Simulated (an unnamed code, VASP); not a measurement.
## Cross-check of Ga2O3 between VASP and the unnamed code

Aim: how closely do two programs agree when they are given the same cell, functional and k mesh? Of the first pair: The structure shown is frame 50 of the unnamed code's trajectory.

Main program and level: unnamed code; plane waves, with VASP 6.6.1 beside it; PBE.

### 1. The structure

The cell holds 40 atoms: 16 Ga and 24 O. Its edges and angles: a = 7.774 Å, b = 7.774 Å, c = 7.774 Å, α = 90.0°, β = 90.0°, γ = 90.0°. Kind glass; density_g_cm3 5.3; melt_temperature_k 3000; route random start, relaxed, short melt, two cooling runs, relaxed.

### 2. The unnamed code: dynamics, PBE

The unnamed code runs on its default PAW (the set named soft_2) files.

One frame of this run of dynamics is then solved in both programs, so the motion causes no difference.

File input.yaml:

```yaml
crystal:
  lattice:
    - [7.7740536044, 0.0, 0.0]
    - [0.0, 7.7740536044, 0.0]
    - [0.0, 0.0, 7.7740536044]
  atoms:
    - { symbol: Ga, position: [0.64340063, 0.8227067, 0.78200734] }
    - { symbol: Ga, position: [0.29729998, 0.23565415, 0.77172995] }
    - { symbol: Ga, position: [0.04090106, 0.78165617, 0.88480584] }
    - { symbol: Ga, position: [0.53991009, 0.26801835, 0.26014691] }
    - { symbol: Ga, position: [0.28870395, 0.52120029, 0.45471528] }
    - { symbol: Ga, position: [0.60634635, 0.91774232, 0.22109894] }
    - { symbol: Ga, position: [0.35147378, 0.59897374, 0.04304485] }
    - { symbol: Ga, position: [0.83041709, 0.6254661, 0.47950724] }
    - { symbol: Ga, position: [0.56545121, 0.37990168, 0.70396453] }
    - { symbol: Ga, position: [0.88255231, 0.15510981, 0.94099158] }
    - { symbol: Ga, position: [0.17811171, 0.90501396, 0.62434841] }
    - { symbol: Ga, position: [0.73995026, 0.52958562, 1.01571438] }
    - { symbol: Ga, position: [0.92454058, 0.19962173, 0.56895993] }
    - { symbol: Ga, position: [0.08505846, -0.10011637, 0.27415144] }
    - { symbol: Ga, position: [1.04786285, 0.3174115, 0.22895559] }
    - { symbol: Ga, position: [0.33277594, 1.00910341, -0.01082974] }
    - { symbol: O, position: [0.17430495, 0.25958761, 0.46405893] }
    - { symbol: O, position: [0.21259051, 0.80291741, 0.07353873] }
    - { symbol: O, position: [0.51673955, 0.4197253, 0.45366615] }
    - { symbol: O, position: [0.71646715, 0.58591222, 0.77954068] }
    - { symbol: O, position: [0.83873733, 0.92089859, 0.88076779] }
    - { symbol: O, position: [0.58492818, 0.79299067, 0.43682423] }
    - { symbol: O, position: [0.91836452, 0.38136153, 0.02910271] }
    - { symbol: O, position: [0.72670955, 0.12383192, 0.19444463] }
    - { symbol: O, position: [0.76701606, 0.69531152, 0.19199726] }
    - { symbol: O, position: [0.73447011, 0.20895894, 0.73018071] }
    - { symbol: O, position: [0.51997558, 0.81775858, -0.00103125] }
    - { symbol: O, position: [1.05736691, 0.19513642, 0.7727859] }
    - { symbol: O, position: [0.23403672, 0.47221118, 0.21616033] }
    - { symbol: O, position: [0.53200804, 0.43476945, 0.07857342] }
    - { symbol: O, position: [-0.02989174, 0.9730441, 0.48373168] }
    - { symbol: O, position: [0.2980629, 0.12657348, 0.53208264] }
    - { symbol: O, position: [0.34030625, 0.60875075, 0.79486421] }
    - { symbol: O, position: [0.52703316, 0.89642474, 0.58418416] }
    - { symbol: O, position: [0.21602359, 0.50094149, 0.70094822] }
    - { symbol: O, position: [0.06463578, 0.09669679, 0.12616906] }
    - { symbol: O, position: [0.95027245, 0.72383229, 0.14741486] }
    - { symbol: O, position: [0.21844768, 0.75709537, 0.43400961] }
    - { symbol: O, position: [0.89060796, 0.3815806, 0.40935079] }
    - { symbol: O, position: [0.40061159, 0.06907992, 0.21762623] }
kpoints:
  mp_grid: { grid: [1, 1, 1] }
scf:
  occupations: { method: fermi_dirac, width: 0.1 }
  n_extra_bands: 26
hamiltonian:
  xc: pbe
  pseudopotentials: { kind: paw }
output:
  forces: true
basis:
  ecutwfc: 320
md:
  timestep: 1.5
  n_steps: 150
  ensemble: nvt_langevin
  temperature: 3000
  seed: 2
```

The run is started by

```sh
$ dft run input.yaml --threads 8 --pin off --max-ram 40960MiB --backend cuda --events-out ev --progress --plain --runs-dir out
```

Numbers of over 12 decimals in the logs are rounded to 6 here.

What it wrote:

```text
Warning: md: disabling space-group detection — thermal motion breaks the input geometry's symmetry, so no spatial operation reduces the k-mesh or symmetrises the density; time reversal is kept, so that k and −k are solved as one point where they differ and the mesh holds both, and exact exchange and, on two spinor components, a DFT+U term hold to it where the run has them: on two components no moment then forms, and  [...]
Warning: basis.ecutwfc = 320 eV is below the records' recommended 420 eV, and the density's cutoff is lower with it unless basis.ecutrho_ratio is high enough to keep the records' density cutoff: compare with a run at a higher cutoff
scf.n_extra_bands = 26 over 176 filled bands (N_el = 352.0): the run solves 202 bands
Engine: dft, aarch64-unknown-linux-gnu
Pseudopotentials: kind: paw
Pseudopotential: Ga, paw, valence charge 13, recommended cutoff 420 eV (normal), Ga.paw
Pseudopotential: O, paw, valence charge 6, recommended cutoff 420 eV (normal), O.paw
Functional definition: PBE
  parameter kappa = 0.804
  parameter beta = 0.066725
  exchange = pbe_x(kappa = kappa, mu = beta*pi^2/3)
  correlation = pbe_c(beta = beta)
[...]
Crystal: 40 atoms, lattice volume = 469.832 Å³
Basis set: ecut = 320 eV, 6043 PW (Γ), exchange–correlation on 96×96×96 points (8 copies of the dense FFT grid, shifted against one another)
Bands: 202, of which v1, the nominal top of the filled ones, is band 176 counted from 1 (175 counted from 0)
Symmetry: 1 space group operations
k-points: 1
Non-local potential: Ga, projectors of the file, l = 0: 2, l = 1: 2, l = 2: 3, l = 3: 1
Non-local potential: O, projectors of the file, l = 0: 2, l = 1: 2, l = 2: 1
PAW form: soft (Blöchl's): semilocal exchange-correlation on the pseudo side does not see the compensation charge
PAW one-centre angular grid: Ga, 590 points (default); XC on 64 Gauss nodes
PAW one-centre angular grid: O, 110 points (default); XC on 64 Gauss nodes
Initial density: superposition of atomic densities (neutral atoms: chi_scale 0, normalization atom), corrected by the library's trained network
Initial wavefunctions: pseudopotential atomic-orbital guess
[...]
Functional: x = pbe(κ = 0.804, μ = 0.219515), c = pbe(β = 0.066725)
SCF iter   1: F=—  HF=-74129.648959 eV  |F-HF|=—  |Δ(HF+E_count)|=         —  Δρ=1.48e-2  dr2=5.16e-1  ethr=1.77e-3  ⟨swp⟩=5.0  Hψ=665  notcnv=0  defer=4
preconditioner: auto → Resta (q_TF=auto, 2.600 Å⁻¹)  ε∞=5.5  [insulator: Δε(μ)=1.488 eV  Ē_g=15.188 eV  σ=0.100 eV  W_gap=1.00  n_scr=146 (ndim 8)  ℏωp=32.1 eV  f_vac=0.054  D(μ)=0.02/eV (n_scr^D=0)  ε∞_Penn≈5.5]
SCF iter   2: F=—  HF=-74129.571340 eV  |F-HF|=—  |Δ(HF+E_count)|=   7.76e-2  Δρ=6.10e-3  dr2=7.53e-2  ethr=1.47e-4  ⟨swp⟩=2.0  Hψ=424  notcnv=0  defer=11
[...]
SCF iter  12: F=-74129.585048 eV  HF=-74129.585048 eV  |F-HF|=1.47e-9  |Δ(HF+E_count)|=   1.31e-8  Δρ=1.22e-6  dr2=8.42e-9  ethr=1.14e-11  ⟨swp⟩=4.0  Hψ=609  notcnv=0
SCF 1 converged in 12 iterations: F = -74129.585048 eV  dr2 = 8.42e-9
  greatest PAW one-centre occupation: 0.997 electrons in one spin orbital (limit 2), on the Ga atom at site 13 (counted from 0), in its partial waves of l = 2
md step     0: t =     0.00 fs  T =     0.0 K  F+E_penalty+E_count = -74129.58504802 eV  E_kin = 0.000000 eV  (12 SCF iters)
[... from here on, the SCF cycles and remarks between the steps are left out ...]
md step     1: t =     1.50 fs  T =   103.2 K  F+E_penalty+E_count = -74129.58350025 eV  E_kin = 0.533471 eV  (8 SCF iters)
md step     2: t =     3.00 fs  T =   195.7 K  F+E_penalty+E_count = -74129.56748571 eV  E_kin = 1.011737 eV  (8 SCF iters)
md step     4: t =     6.00 fs  T =   316.5 K  F+E_penalty+E_count = -74129.46886417 eV  E_kin = 1.636240 eV  (9 SCF iters)
md step     6: t =     9.00 fs  T =   507.7 K  F+E_penalty+E_count = -74129.27765882 eV  E_kin = 2.624998 eV  (8 SCF iters)
md step     8: t =    12.00 fs  T =   641.3 K  F+E_penalty+E_count = -74128.96980807 eV  E_kin = 3.315852 eV  (8 SCF iters)
md step    10: t =    15.00 fs  T =   756.1 K  F+E_penalty+E_count = -74128.56732262 eV  E_kin = 3.909570 eV  (10 SCF iters)
md step    12: t =    18.00 fs  T =   718.1 K  F+E_penalty+E_count = -74128.11390369 eV  E_kin = 3.712620 eV  (8 SCF iters)
md step    14: t =    21.00 fs  T =   740.5 K  F+E_penalty+E_count = -74127.72922755 eV  E_kin = 3.828924 eV  (8 SCF iters)
md step    16: t =    24.00 fs  T =   759.5 K  F+E_penalty+E_count = -74127.36312078 eV  E_kin = 3.926909 eV  (8 SCF iters)
md step    18: t =    27.00 fs  T =   825.3 K  F+E_penalty+E_count = -74127.00579851 eV  E_kin = 4.267165 eV  (8 SCF iters)
md step    20: t =    30.00 fs  T =   888.1 K  F+E_penalty+E_count = -74126.73229885 eV  E_kin = 4.591716 eV  (10 SCF iters)
md step    22: t =    33.00 fs  T =   976.6 K  F+E_penalty+E_count = -74126.51214298 eV  E_kin = 5.049511 eV  (8 SCF iters)
md step    24: t =    36.00 fs  T =  1062.2 K  F+E_penalty+E_count = -74126.19851013 eV  E_kin = 5.492156 eV  (8 SCF iters)
md step    26: t =    39.00 fs  T =  1116.5 K  F+E_penalty+E_count = -74125.80901095 eV  E_kin = 5.772973 eV  (8 SCF iters)
md step    28: t =    42.00 fs  T =  1209.5 K  F+E_penalty+E_count = -74125.31781164 eV  E_kin = 6.253464 eV  (8 SCF iters)
md step    30: t =    45.00 fs  T =  1276.5 K  F+E_penalty+E_count = -74124.88790051 eV  E_kin = 6.600159 eV  (10 SCF iters)
md step    32: t =    48.00 fs  T =  1301.6 K  F+E_penalty+E_count = -74124.48078026 eV  E_kin = 6.730046 eV  (8 SCF iters)
md step    33: t =    49.50 fs  T =  1316.5 K  F+E_penalty+E_count = -74124.24332951 eV  E_kin = 6.807078 eV  (8 SCF iters)
md step    34: t =    51.00 fs  T =  1313.9 K  F+E_penalty+E_count = -74123.94798063 eV  E_kin = 6.793430 eV  (8 SCF iters)
md step    35: t =    52.50 fs  T =  1307.3 K  F+E_penalty+E_count = -74123.64827673 eV  E_kin = 6.759229 eV  (9 SCF iters)
md step    36: t =    54.00 fs  T =  1185.7 K  F+E_penalty+E_count = -74123.37574029 eV  E_kin = 6.130467 eV  (8 SCF iters)
md step    37: t =    55.50 fs  T =  1229.9 K  F+E_penalty+E_count = -74123.15688366 eV  E_kin = 6.359062 eV  (8 SCF iters)
md step    38: t =    57.00 fs  T =  1290.7 K  F+E_penalty+E_count = -74122.99033000 eV  E_kin = 6.673623 eV  (8 SCF iters)
[...]
md step    45: t =    67.50 fs  T =  1302.3 K  F+E_penalty+E_count = -74122.06794676 eV  E_kin = 6.733500 eV  (8 SCF iters)
md step    46: t =    69.00 fs  T =  1302.7 K  F+E_penalty+E_count = -74121.96047333 eV  E_kin = 6.735556 eV  (8 SCF iters)
md step    47: t =    70.50 fs  T =  1272.7 K  F+E_penalty+E_count = -74121.93669299 eV  E_kin = 6.580482 eV  (8 SCF iters)
md step    48: t =    72.00 fs  T =  1341.0 K  F+E_penalty+E_count = -74121.96437410 eV  E_kin = 6.933652 eV  (9 SCF iters)
md step    49: t =    73.50 fs  T =  1410.6 K  F+E_penalty+E_count = -74121.96003323 eV  E_kin = 7.293517 eV  (9 SCF iters)
md step    50: t =    75.00 fs  T =  1433.3 K  F+E_penalty+E_count = -74121.90568382 eV  E_kin = 7.410915 eV  (10 SCF iters)
md step    51: t =    76.50 fs  T =  1485.3 K  F+E_penalty+E_count = -74121.79157136 eV  E_kin = 7.679660 eV  (8 SCF iters)
md step    52: t =    78.00 fs  T =  1450.5 K  F+E_penalty+E_count = -74121.64060032 eV  E_kin = 7.499460 eV  (9 SCF iters)
[...]
```

Wall time 33 s (1 × NVIDIA GB200 with 8 threads of Arm Neoverse V2, shared host); peak memory 1 GiB.

In the SCF lines HF is the Harris–Foulkes energy and dr2 the Hartree energy of the density residual, in eV; the loop may stop once dr2 is under the threshold and the program's other checks hold. Hψ counts applications of the Hamiltonian.

### 3. VASP: single point, PBE, pair 1

The same cell, functional, mesh and smearing now go to VASP, with its own data sets.

Lines of VASP's logs that name or quote its potential files are left out.

File INCAR:

```
SYSTEM = Ga2O3
PREC = Accurate
ENCUT = 520
EDIFF = 1E-06
NELM = 120
ISMEAR = -1
SIGMA = 0.1
LREAL = Auto
ALGO = Normal
GGA = PE
NBANDS = 204
LORBIT = 11
LWAVE = .FALSE.
LCHARG = .FALSE.
ISIF = 2
LASPH = .TRUE.
GGA_COMPAT = .FALSE.
EFERMI = MIDGAP
```

File POSCAR:

```
Ga2O3
1.0
    7.7740536044      0.0000000000      0.0000000000
    0.0000000000      7.7740536044      0.0000000000
    0.0000000000      0.0000000000      7.7740536044
Ga O
16 24
Direct
    0.6232837136      0.8392953447      0.7657932789
    0.3200448732      0.2359843517      0.7848736722
    0.0394666689      0.7805146850      0.9084475564
    0.5533364212      0.2540527890      0.1985927907
    0.2922432897      0.5259534096      0.4448459164
    0.5990402481      0.9062764882      0.2283560277
    0.3324234861      0.5935356552      0.0316276440
    0.8157034055      0.6209105630      0.4849895810
    0.5759259233      0.3836955791      0.6553406060
    0.8820696832      0.1403285925      0.9215020071
    0.1572803665      0.8921298145      0.6360760102
    0.7169843795      0.5540993437      0.0083969572
    0.9438673018      0.2122221024      0.5508068529
    0.1011095421      0.9065767955      0.2900935747
    0.0212332464      0.3215371449      0.1813708873
    0.3384656363      0.9962082067      0.9978060352
    0.1715231291      0.2411485816      0.4779738074
    0.2106571531      0.7952988640      0.0975511668
    0.5197931743      0.4376389942      0.4098729134
    0.6898925931      0.6123505500      0.7716751524
    0.8172967828      0.8902203859      0.9037942568
    0.5463580799      0.8049739966      0.4682283124
    0.8844244393      0.3827303170      0.0011227090
    0.7064191064      0.0932173917      0.1257679777
    0.7537465392      0.7159948057      0.1973572705
    0.7427419843      0.2124162096      0.6663340985
    0.5184637520      0.7564531066      0.9962864933
    0.0712552838      0.1391572602      0.7606627509
    0.2066686290      0.4537725335      0.2214027697
    0.5207008089      0.4016401428      0.0024067238
    0.9768248318      0.9543240088      0.4893018744
    0.2958614794      0.0903751165      0.5427922439
    0.3262033077      0.6479250410      0.7589561766
    0.6436461921      0.9479899902      0.5764162724
    0.2032318119      0.4760753126      0.6742762871
    0.0575493845      0.0949006834      0.1140073178
    0.9476452537      0.7065504407      0.1891998788
    0.2014319787      0.7315079480      0.4712684253
    0.8758992858      0.3719598741      0.3967380670
    0.3877918977      0.0557050442      0.2285569524
```

File KPOINTS:

```
Automatic mesh
0
Gamma
1 1 1
0 0 0
```

PAW data sets: Ga_d and O (PBE family, release 64).

The run is started by

```sh
$ mpirun -np 4 vasp_gam
```

What it wrote:

```text
[banner, memory and clock lines left out]
running    4 mpi-ranks, on    1 nodes
[...]
LDA part: xc-table for (Slater+PW92), standard interpolation
 POSCAR, INCAR and KPOINTS ok, starting setup
[...]
entering main loop
       N       E                     dE             d eps       ncg     rms          rms(c)
DAV:   1     0.920969837501E+04    0.92097E+04   -0.13518E+05   456   0.356E+03
DAV:   2     0.242803878570E+04   -0.67817E+04   -0.62878E+04   408   0.113E+03
DAV:   3     0.143342531676E+03   -0.22847E+04   -0.21569E+04   520   0.394E+02
DAV:   4    -0.206446531251E+03   -0.34979E+03   -0.33770E+03   480   0.162E+02
[...]
DAV:  19    -0.207120778967E+03   -0.24888E-05   -0.30320E-05   456   0.468E-02    0.270E-03
DAV:  20    -0.207120780468E+03   -0.15013E-05   -0.17658E-05   400   0.209E-02    0.191E-03
DAV:  21    -0.207120780676E+03   -0.20770E-06   -0.37740E-06   288   0.135E-02
   1 F= -.20712078E+03 E0= -.20707913E+03  d E =-.832967E-01
```

OUTCAR, selected parts (step 3):

```text
  Total       30.3483104      9.0738757     15.0747703     -3.6636138     -0.1095944      1.6992518
  in kB      103.4909818     30.9428860     51.4065776    -12.4933146     -0.3737286      5.7946302
  external PRESSURE =      61.9468151 kB  Pullay stress =       0.0000000 kB

 POSITION                                       TOTAL-FORCE (eV/Angst)
 -----------------------------------------------------------------------------------
      4.84544      6.52473      5.95332         0.117776     -1.650371      3.242363
      2.48805      1.83455      6.10165        -0.494058     -0.225603     -1.854044
      0.30682      6.06776      7.06232        -1.179482     -0.014389     -0.357758
      4.30167      1.97502      1.54387        -1.496072      1.642178      1.356572
      2.27191      4.08879      3.45826         0.103172     -2.148072      0.132460
      4.65697      7.04544      1.77525        -0.652320     -0.931319      0.836347
      2.58428      4.61418      0.24587         0.655451     -1.118073     -1.022063
      6.34132      4.82699      3.77034         0.252057      0.098297     -0.409408
      4.47728      2.98287      5.09465        -0.069802      0.087076      0.250625
      6.85726      1.09092      7.16381        -0.717486     -1.089648     -0.561987
      1.22271      6.93547      4.94489         0.217646      0.429601      1.401561
      5.57387      4.30760      0.06528        -0.561680      0.495217     -0.770096
      7.33767      1.64983      4.28200         0.524725     -2.054304      0.440232
      0.78603      7.04778      2.25520        -0.470955     -0.478165      0.065319
[...]
-----------------------------------------------------------------------------------
    total drift:                               -0.017103      0.008687      0.000104

  FREE ENERGIE OF THE ION-ELECTRON SYSTEM (eV)
  ---------------------------------------------------
  free  energy   TOTEN  =      -207.1207806757 eV

  energy  without entropy=     -207.0374839953  energy(sigma->0) =     -207.07913234

[... 3 further parts left out ...]
[key lines of the parts left out:]
E-fermi :   5.0458
```

The run ends at a pressure of 6.19 GPa, with forces up to 3.7 eV/Å.

### 4. Differences

Known differences besides the potentials themselves: the cutoff is 320 eV in the unnamed code and 520 eV in VASP (PREC = Accurate, projectors in real space); the unnamed code's log warns that its cutoff lies below the recommended one. Total energies have different zeros and are not compared.

Forces on 8 of the 40 atoms, those with the largest forces and the largest differences (eV/Å; atoms numbered as in POSCAR):

```
atom        unnamed x, y, z           VASP x, y, z
 Ga1   0.098, -1.796, 3.532   0.118, -1.650, 3.242
Ga15   -0.447, 0.310, 2.910   -0.385, 0.365, 2.835
 O20  0.905, -2.414, -1.122  0.901, -2.382, -1.200
 O29   2.095, 1.466, -1.596   1.993, 1.401, -1.627
 O32  -0.343, 1.661, -0.118  -0.139, 1.532, -0.100
 O33  -1.166, -2.264, 1.433  -1.134, -2.219, 1.412
 O34  -1.566, 0.677, -3.603  -1.491, 0.726, -3.258
 O38  -0.507, 1.811, -2.533  -0.429, 1.675, -2.537
```

The forces differ by 82 meV/Å r.m.s., which is 7.0 % of the r.m.s. force of 1.160 eV/Å (both taken over all components).

### 5. The unnamed code: dynamics, PBE

One frame of this run of dynamics is then solved in both programs, so the motion causes no difference.

The structure compared here is frame 100 of the unnamed code's trajectory.

This is the run of step 2 again, met here at its other cell.

(Continued in part 2 of 2.)

[Lines on the potential files, build, host, timing and source positions are cut from VASP's logs without a mark.]

[Logs are printed without paths, hosts, clocks, repeated set-up lines and the standing remarks that a program may print on its own settings, such as how far it seeks lower states.]

[Hosts, paths, dates, database ids (printed as entryN), source tags and the programs' standing remarks are cut or masked in the printed files.]

[VASP runs that did not converge can be left out without a line of their own.]
